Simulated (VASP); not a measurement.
Consider the following.

```yaml
crystal:
  lattice:
    - [4.92082, 0.00000, 0.00000]
    - [0.00000, 4.92082, 0.00000]
    - [0.00000, 0.00000, 3.34287]
  atoms:
    - { symbol: Mn, position: [0.50000, 0.50000, 0.50000] }
    - { symbol: Mn, position: [0.00000, 0.00000, 0.00000] }
    - { symbol: F, position: [0.69517, 0.69517, 0.00000] }
    - { symbol: F, position: [0.30483, 0.30483, 0.00000] }
    - { symbol: F, position: [0.80483, 0.19517, 0.50000] }
    - { symbol: F, position: [0.19517, 0.80483, 0.50000] }
```

Method: PBE GGA, VASP's PBE PAW potentials (set 64) (plane waves; VASP). Numerical set-up: 400 eV cut-off, 4×4×5 Γ-centred mesh, Fermi-Dirac smearing of 0.050 eV, potentials Mn_pv F.

The run has a spin-polarised start. It ended ferromagnetic, with 10 μB per cell, whereas real rutile MnF2 orders antiferromagnetically. Other spin orders were not tried in this run.

### Question
Give the spin-up energies of bands 22 to 35 at the high-symmetry points, in eV from the valence-band maximum.

### Answer

```
band      Γ      X      M      Z      R      A
----  -----  -----  -----  -----  -----  -----
22    -4.34  -4.68  -5.10  -5.13  -4.81  -4.78
23    -2.40  -2.24  -2.42  -2.11  -2.35  -2.15
24    -2.32  -2.24  -2.42  -2.11  -2.35  -2.15
25    -2.27  -2.03  -2.19  -2.06  -2.10  -2.09
26    -2.19  -2.03  -2.19  -2.06  -2.10  -2.09
27    -2.19  -1.88  -1.83  -1.80  -1.75  -1.90
28    -1.73  -1.88  -1.83  -1.80  -1.75  -1.90
29    -1.52  -0.79  -1.09  -1.22  -1.62  -1.24
30    -0.56  -0.79  -1.09  -1.22  -1.62  -1.24
31    -0.56  -0.68  -0.56  -0.97  -0.31  -0.80
32     0.00  -0.68  -0.56  -0.97  -0.31  -0.80
33     1.17   3.48   4.90   5.68   6.80   6.66
34     6.54   3.48   4.90   5.68   6.80   6.66
35     6.54   7.81   5.62   9.54   6.88   8.00
```

### Question
Give the spin-down energies of bands 22 to 35 at the high-symmetry points, in eV from the valence-band maximum.

### Answer

| band | Γ | X | M | Z | R | A |
|---|---|---|---|---|---|---|
| 22 | -4.18 | -4.50 | -4.80 | -4.84 | -4.66 | -4.57 |
| 23 | 1.81 | 2.02 | 1.90 | 2.25 | 1.99 | 2.22 |
| 24 | 1.85 | 2.02 | 1.90 | 2.25 | 1.99 | 2.22 |
| 25 | 2.24 | 2.43 | 2.33 | 2.33 | 2.38 | 2.31 |
| 26 | 2.32 | 2.43 | 2.33 | 2.33 | 2.38 | 2.31 |
| 27 | 2.32 | 2.44 | 2.46 | 2.38 | 2.56 | 2.45 |
| 28 | 2.37 | 2.44 | 2.46 | 2.38 | 2.56 | 2.45 |
| 29 | 2.68 | 3.26 | 3.00 | 3.04 | 2.79 | 2.98 |
| 30 | 2.68 | 3.26 | 3.00 | 3.04 | 2.79 | 2.98 |
| 31 | 3.51 | 3.39 | 3.50 | 3.24 | 3.71 | 3.35 |
| 32 | 3.51 | 3.39 | 3.50 | 3.24 | 3.71 | 3.35 |
| 33 | 4.00 | 4.47 | 6.15 | 6.75 | 7.48 | 8.39 |
| 34 | 7.41 | 4.47 | 6.15 | 6.75 | 7.48 | 8.39 |
| 35 | 7.41 | 8.97 | 6.44 | 10.60 | 8.24 | 8.50 |

The gap is direct, 1.17 eV, from the valence maximum at Γ to the conduction minimum at Γ.

The structure comes from a computed database's MnF2 entry; how it stands against other phases isn't given here. The cell was not relaxed at this level.
